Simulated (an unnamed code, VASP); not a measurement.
# Cross-check of SnO2 between VASP and the unnamed code, part 2 of 2

Wanted: the spread between two codes on one cell, functional and k mesh. The cell is taken from a series of runs on this material, whose earlier steps may have relaxed, scaled, displaced or heated it; both programs get it as it stands.

VASP 6.6.1 and the unnamed code.

So far. Step 2 (VASP: G0W0 gap, HSE06): The k-mesh is coarse for exact exchange; levels may shift by about 0.1 eV on a finer one.

## Step 3: unnamed code: G0W0 gap, HSE06

Level of this step: the unnamed code beside VASP: G0W0 on Kohn-Sham DFT, plane waves, HSE06 (unnamed code).

The unnamed code runs on its PAW soft_1 files.

The same cell, functional and mesh now go to the unnamed code, which takes its cutoff from its data sets.

Contents of input.yaml:

```yaml
crystal:
  lattice:
    - [3.0633657874, 0.0, 0.0]
    - [-1.5316828937, 2.652952593, 0.0]
    - [0.0, 0.0, 28.1]
  atoms:
    - { symbol: Sn, position: [0.3333333333, 0.6666666667, 0.5] }
    - { symbol: O, position: [0.6666666667, 0.3333333333, 0.5434533073] }
    - { symbol: O, position: [0.6666666667, 0.3333333333, 0.4565466927] }
  periodic: [true, true, false]
kpoints:
  mp_grid: { grid: [6, 6, 1] }
hamiltonian:
  xc: hse06
  pseudopotentials: { kind: paw, paw: { folder: soft_1 } }
scf:
  occupations: { method: fixed }
gw:
  n_empty_bands: 205
  ecut_chi: 54.0
  qp_bands: [v2, c2]
  qp_kpoints: band_edges
  screening: { model: contour_deformation }
```

Started as:

```bash
$ dft run input.yaml --threads 8 --pin off --max-ram 17510MiB --backend cpu --events-out ev --progress --plain --runs-dir out
```

Numbers of over 12 decimals in the logs are rounded to 6 here.

Output:

```text
Engine: dft, aarch64-unknown-linux-gnu
Pseudopotentials: kind: paw
Pseudopotential: Sn, paw, valence charge 14, recommended cutoff 420 eV (normal), soft_1/Sn.paw
Pseudopotential: O, paw, valence charge 6, recommended cutoff 420 eV (normal), soft_1/O.paw
Functional definition: HSE06
  parameter a = 0.25
  parameter omega = 0.11/bohr
  exchange = pbe_x - a*pbe_x_sr(omega) + a*exact_x_sr(omega)
  correlation = pbe_c
davidson cushion auto → on  (no smearing: the cushion is to keep the highest requested band from converging to the state above it; pin scf.eigensolver.cushion to override)
Crystal: 3 atoms, lattice volume = 228.368 Å³
Basis set: ecut = 420 eV, 4437 PW (Γ)
Bands: 17, of which v1, the nominal top of the filled ones, is band 13 counted from 1 (12 counted from 0)
Symmetry: 12 space group operations
Space group: P-6m2 (ITA 187), of the structure as read, at distance tolerance 6.1e-5 Å
k-points: 7 of 36 (time reversal used)
Non-local potential: Sn, projectors of the file, l = 0: 2, l = 1: 2, l = 2: 2, l = 3: 1
Non-local potential: O, projectors of the file, l = 0: 2, l = 1: 2, l = 2: 1
PAW form: soft (Blöchl's): semilocal exchange-correlation on the pseudo side does not see the compensation charge
PAW frozen core: Sn, regenerated for the run's functional, and the local potential with it (the file was generated under x = pbe(κ = 0.804, μ = 0.219515), c = pbe(β = 0.066725))
PAW frozen core: O, regenerated for the run's functional, and the local potential with it (the file was generated under x = pbe(κ = 0.804, μ = 0.219515), c = pbe(β = 0.066725))
PAW one-centre angular grid: Sn, 590 points (default); XC on 64 Gauss nodes
PAW one-centre angular grid: O, 110 points (default); XC on 96 Gauss nodes
Initial density: superposition of atomic densities (neutral atoms: chi_scale 0, normalization atom)
Initial wavefunctions: pseudopotential atomic-orbital guess
Functional: x = pbe(κ = 0.804, μ = 0.219515), c = pbe(β = 0.066725), warm-up for x = pbe(κ = 0.804, μ = 0.219515) + 0.25 (exact − pbe) at short range (hse, ω = 0.207870 Å⁻¹), c = pbe(β = 0.066725); HSE06 as pw.x's `hse` composes it (authors' and Libxc's form: `xc: wpbeh`)
iter 1 solved again at ethr=4.33e-2 eV; its pass at ethr=1.00e-1 eV (dr2=1.13e1 eV) is discarded
SCF iter   1: F=—  HF=-7160.072045 eV  |F-HF|=—  |Δ(HF+E_count)|=         —  Δρ=6.43e-2  dr2=1.12e1  ethr=4.33e-2  ⟨swp⟩=2.0  Hψ=638  notcnv=0
preconditioner: auto → none  [insulator: Δε(μ)=2.566 eV  Ē_g=19.083 eV  n_scr=16 (ndim 8)  ℏωp=12.5 eV  f_vac=0.795]
SCF iter   2: F=—  HF=-7158.466659 eV  |F-HF|=—  |Δ(HF+E_count)|=    1.61e0  Δρ=5.34e-2  dr2=5.13e0  ethr=4.29e-2  ⟨swp⟩=4.0  Hψ=349  notcnv=0
iter 3 solved again at ethr=4.25e-4 eV; its pass at ethr=1.97e-2 eV (dr2=1.11e-1 eV) is discarded
SCF iter   3: F=—  HF=-7157.150621 eV  |F-HF|=—  |Δ(HF+E_count)|=    1.32e0  Δρ=1.02e-2  dr2=1.14e-1  ethr=4.25e-4  ⟨swp⟩=4.9  Hψ=642  notcnv=0  defer=4
SCF iter   4: F=—  HF=-7157.138109 eV  |F-HF|=—  |Δ(HF+E_count)|=   1.25e-2  Δρ=1.30e-3  dr2=4.95e-3  ethr=4.25e-4  ⟨swp⟩=3.1  Hψ=285  notcnv=0  defer=2
SCF iter   5: F=—  HF=-7157.136521 eV  |F-HF|=—  |Δ(HF+E_count)|=   1.59e-3  Δρ=4.74e-4  dr2=4.33e-4  ethr=1.91e-5  ⟨swp⟩=4.1  Hψ=350  notcnv=0  defer=6
SCF iter   6: F=—  HF=-7157.136458 eV  |F-HF|=—  |Δ(HF+E_count)|=   6.34e-5  Δρ=1.75e-4  dr2=7.12e-5  ethr=1.67e-6  ⟨swp⟩=4.7  Hψ=388  notcnv=0  defer=4
SCF iter   7: F=-7157.136431 eV  HF=-7157.136434 eV  |F-HF|=3.44e-6  |Δ(HF+E_count)|=   2.40e-5  Δρ=5.41e-5  dr2=6.82e-6  ethr=2.74e-7  ⟨swp⟩=3.6  Hψ=329  notcnv=0  defer=3
SCF 1 stopped early in 7 iterations: F = -7157.136431 eV  dr2 = 6.82e-6
  greatest PAW one-centre occupation: 0.994 electrons in one spin orbital (limit 2), on the Sn atom at site 0 (counted from 0), in its partial waves of l = 2
Initial density: handed on by an earlier stage of this run
Initial wavefunctions: those handed on with the density
Functional: x = pbe(κ = 0.804, μ = 0.219515) + 0.25 (exact − pbe) at short range (hse, ω = 0.207870 Å⁻¹), c = pbe(β = 0.066725); HSE06 as pw.x's `hse` composes it (authors' and Libxc's form: `xc: wpbeh`)
Exchange kernel: α = 0.2500, screened, ω = 0.2079 Å⁻¹, Wigner–Seitz truncation, v(0) = 1043.4080 eV·Å³, q-mesh 6×6×1, nearest image of the exchange supercell L = 18.38 Å, pair-density grid 15×15×135, without the augmentation charges, whose exchange is taken in its separable form by FFT convolution over the k-point mesh (sized by the pseudopotential files, 18×18×192 at the most), smooth part of the exact exchange by density-matrix convolution
Frozen-core exchange: fock
SCF iter   1: F=—  HF=-7160.486098 eV  |F-HF|=—  |Δ(HF+E_count)|=         —  Δρ=4.40e-3  dr2=5.19e-2  ethr=2.62e-7  ⟨swp⟩=15.4  Hψ=826  notcnv=1
preconditioner: auto → none  [insulator: Δε(μ)=2.095 eV  Ē_g=21.408 eV  n_scr=16 (ndim 8)  ℏωp=12.5 eV  f_vac=0.807]
SCF iter   2: F=—  HF=-7160.468422 eV  |F-HF|=—  |Δ(HF+E_count)|=   1.77e-2  Δρ=9.66e-4  dr2=3.40e-3  ethr=2.62e-7  ⟨swp⟩=7.3  Hψ=605  notcnv=0  defer=6
SCF iter   3: F=—  HF=-7160.482336 eV  |F-HF|=—  |Δ(HF+E_count)|=   1.39e-2  Δρ=4.96e-4  dr2=5.23e-4  ethr=2.62e-7  ⟨swp⟩=6.6  Hψ=550  notcnv=0  defer=6
SCF iter   4: F=—  HF=-7160.482212 eV  |F-HF|=—  |Δ(HF+E_count)|=   1.24e-4  Δρ=1.04e-4  dr2=4.05e-5  ethr=2.62e-7  ⟨swp⟩=4.1  Hψ=404  notcnv=0
[...]
Frozen-core exchange: fock
SCF iter   1: F=—  HF=-7160.481998 eV  |F-HF|=—  |Δ(HF+E_count)|=         —  Δρ=3.14e-5  dr2=1.08e-6  ethr=1.00e-6  ⟨swp⟩=3.0  Hψ=284  notcnv=0
preconditioner: auto → none  [insulator: Δε(μ)=2.028 eV  Ē_g=21.464 eV  n_scr=16 (ndim 8)  ℏωp=12.5 eV  f_vac=0.809]
SCF iter   2: F=—  HF=-7160.481999 eV  |F-HF|=—  |Δ(HF+E_count)|=   1.31e-6  Δρ=1.28e-5  dr2=1.70e-7  ethr=3.83e-9  ⟨swp⟩=5.7  Hψ=515  notcnv=0  defer=6
SCF iter   3: F=-7160.481999 eV  HF=-7160.481999 eV  |F-HF|=3.21e-9  |Δ(HF+E_count)|=   4.10e-8  Δρ=5.74e-6  dr2=2.85e-8  ethr=5.41e-10  ⟨swp⟩=3.7  Hψ=294  notcnv=0  defer=7
SCF 3 converged in 3 iterations: F = -7160.481999 eV  dr2 = 2.85e-8
hybrid outer 2: dexx = +6.060e-7 eV, tail = 8.27e-8 eV, Δε = 2.69e-3 eV (about 1.46e-4 eV left of the loop's levels)
NSCF: frozen V_eff on 7 k-points
Exchange-term sweep: 0 of 7 (spin, k) points
Exchange-term sweep: 1 of 7 (spin, k) points
Exchange-term sweep: 2 of 7 (spin, k) points
Exchange-term sweep: 3 of 7 (spin, k) points
Exchange-term sweep: 4 of 7 (spin, k) points
Exchange-term sweep: 5 of 7 (spin, k) points
Exchange-term sweep: 6 of 7 (spin, k) points
Exchange-term sweep: 7 of 7 (spin, k) points
G₀W₀ screening: q 1/7
[... further progress lines ...]
hybrid SCF converged: 2 outer / 8 inner (+7 warm-up), last move |dexx| = 6.06e-7 eV, tail = 8.27e-8 eV
Stability not checked: this state was not tested for a lower state beside it, because the functional holds exact exchange (a hybrid, or Hartree-Fock), whose exchange loop this test does not read (fock_operator; see scf.lower_state_search)
Free energy (F): -7160.481999 eV
Frozen-core exchange: fock
Harris-Foulkes:  -7160.481999 eV  (|F-HF|=3.21e-9)
Internal energy: -7160.481999 eV  (E = F + TS)
E sigma→0 (E₀):  -7160.481999 eV
Fermi energy:    -9.758564 eV
--- Per-component energies (eV) ---
  E_band       = -582.074489
  E_kinetic    = 506.414383
  E_local      = -46086.510280  (includes V_loc(G=0)·N_el)
  E_nonlocal   = 244.126583
  E_hartree    = 22740.826808
  E_xc         = -214.855121
  E_vxc        = -209.001140  (∫ρ·V_xc dr)
  E_exx        = -74.913005  (= α·E_x^exact, valence–valence)
  E_paw        = -4679.385605  (= ΣΔE_a)
  E_vpaw       = -368.933872  (= ΣTr[D̂ρ^β])
  E_aug_tail   = 0.001705  (compensation charges beyond the density's cutoff)
  E_ewald      = 20403.606976
  E_core_change = 0.205557  (= ΣΔE_core)
  E_smearing   = -0.000000  (= −TS)
  E_closure    = -0.000000  (closes the sum)
  Σ components = -7160.481999   (vs F -7160.481999, Δ=-9.09e-13)
--- Band table (eV; the first three rows and the last of 7) ---
  k-point 0: bands = [... 9 lower, -11.0137, -10.5197, -10.4374, -10.4374, -7.7305, -2.1719]
  k-point 1: bands = [... 9 lower, -11.4338, -11.4067, -10.4893, -10.3447, -6.3980, -0.9206]
  k-point 2: bands = [... 9 lower, -12.9642, -12.1418, -10.5897, -10.0052, -4.8705, -2.1897]
  k-point 6: bands = [... 9 lower, -13.1718, -13.0749, -11.7169, -9.7586, -3.2312, -2.9264]
  the weakly bound empty levels are not read free of the cell's end (exact_exchange)
  guard bands above this table: 2 of the run's 17 bands. The solve was not asked for them (output.publish_guard_bands: true or output.eigenvalues: true publishes all)
--- G₀W₀: contour deformation, 6 samples at zero and on the imaginary axis and 3 off it, 36 q-points, 205 empty bands' worth ---
  eigenvalues of the whole cell's RPA ε∞ on this k-mesh (on a slab, of 1 + 4πα/V) = 1.1098, 1.5942, 1.5942; static W/v taken at q = 0 is 0.746401
  gw.qp_kpoints: band_edges: 7 of 7 stored k-points solved, in 1 pass; an edge of the gap read off the rows below is read off those points alone
    ik  band        ε_KS         Σx   Σc(E_QP)       V_xc       Z   E_QP_lin       E_QP  E_QP is
     0    12    -10.4374   -25.7477     3.7805   -22.0222  0.7687   -10.3824   -10.3823  root
     0    13    -10.4374   -25.7477     3.7805   -22.0222  0.7687   -10.3824   -10.3823  root
     0    14     -7.7305   -13.3533    -1.9014   -16.5473  0.8195    -6.4179    -6.4380  root
     0    15     -2.1719    -7.6610    -3.2637   -11.8592  0.8555    -1.2274    -1.2374  root
     1    12    -10.4893   -25.7942     3.7876   -22.0461  0.7685   -10.4499   -10.4499  root
     1    13    -10.3447   -25.5605     4.2806   -21.1901  0.7571   -10.4346   -10.4344  root
     1    14     -6.3980   -14.2724    -2.0996   -17.8224  0.8118    -4.9168    -4.9475  root
     1    15     -0.9206    -7.8215    -3.1869   -12.0202  0.8381     0.0864     0.0912  root
     2    12    -10.5897   -25.8802     3.7978   -22.0933  0.7683   -10.5788   -10.5788  root
     2    13    -10.0052   -26.1075     4.2684   -21.7836  0.7597   -10.0607   -10.0607  root
     2    14     -4.8705   -13.5648    -2.7330   -17.7847  0.8108    -3.3448    -3.3837  root
     2    15     -2.1897   -10.3964    -3.5728   -15.2951  0.8221    -0.8280    -0.8638  root
     3    12    -10.6382   -25.9191     3.8007   -22.1164  0.7683   -10.6403   -10.6403  root
     3    13     -9.8281   -26.4025     4.2599   -22.1074  0.7609    -9.8633    -9.8633  root
     3    14     -4.0925   -11.3465    -3.2363   -15.9072  0.8293    -2.7400    -2.7681  root
     3    15     -3.5674   -12.8358    -3.0379   -17.3822  0.8087    -2.0160    -2.0589  root
     4    12    -10.7559   -25.6393     3.8207   -21.8084  0.7666   -10.7662   -10.7662  root
     4    13    -10.0827   -25.9948     4.2596   -21.6725  0.7594   -10.1455   -10.1454  root
     4    14     -5.0317   -14.3971    -2.5483   -18.4929  0.8046    -3.4406    -3.4842  root
     4    15     -1.0846   -10.5072    -3.8430   -15.7083  0.8139     0.3139     0.2736  root
     5    12    -11.1031   -25.4296     3.8245   -21.5387  0.7649   -11.1697   -11.1696  root
     5    13     -9.8345   -26.4011     4.2642   -22.1004  0.7608    -9.8710    -9.8710  root
     5    14     -3.8746   -13.4434    -2.9726   -17.9519  0.8072    -2.2936    -2.3387  root
     5    15     -2.7549   -12.0510    -3.3679   -16.8853  0.8152    -1.2460    -1.2883  root
     6    12    -11.7169   -24.9690     3.8678   -20.9490  0.7596   -11.8696   -11.8691  root
     6    13     -9.7586   -26.5307     4.2685   -22.2345  0.7612    -9.7862    -9.7862  root
     6    14     -3.2312   -11.3859    -3.1841   -15.9415  0.8115    -1.8257    -1.8597  root
     6    15     -2.9264   -14.7252    -3.2272   -19.6932  0.8046    -1.1185    -1.1856  root
```

The job ended after 66 s (8 threads of Arm Neoverse V2, shared host; peak memory 2.4 GiB).

The column dr2 measures how far the density is from self-consistency, as an energy; F and HF (Harris–Foulkes) agree once it is small.

## Step 4: Differences

Known differences besides the potentials themselves: exact exchange at q = 0 is treated differently, which shows on coarse meshes; VASP keeps PBE cores, the unnamed code makes them for the functional; fixed occupations in the unnamed code, narrow Gaussian smearing in VASP; the unnamed code cuts the interaction across the vacuum, VASP repeats the sheet without a dipole correction; the cutoff is 420 eV in the unnamed code and 440 eV in VASP; the unnamed code integrates over frequency by contour deformation, VASP on a grid of NOMEGA points; the unnamed code's G0W0 levels solve the quasiparticle equation, VASP's are linearised. Total energies have different zeros and are not compared.

Compared:

| quantity | unnamed code | VASP | difference |
| --- | --- | --- | --- |
| G0W0 gap on the mesh (eV) | 3.35 | 3.75 | -0.40 |
| Kohn-Sham gap under it (eV) | 2.03 | 2.02 | +0.01 |

Where the cell holds vacuum, a pressure given here is an average over it and none of the material.

## Step 5: What came out

```
difference in G0W0 gap on the mesh (G0W0 gap, HSE06) : -0.40 eV
```

What this shows: The difference in G0W0 gap on the mesh is -0.40 eV (G0W0 gap, HSE06). What causes the difference of the G0W0 gap, HSE06 pair stays open here. How closely two codes agree says nothing of how well the functional describes the real material.

[Lines on the potential files, build, host, timing and source positions are cut from VASP's logs without a mark.]

[Logs are printed without paths, hosts, clocks, repeated set-up lines and the standing remarks that a program may print on its own settings, such as how far it seeks lower states.]

[Hosts, paths, dates, database ids (printed as entryN), source tags and the programs' standing remarks are cut or masked in the printed files.]

[VASP runs that did not converge can be left out without a line of their own.]
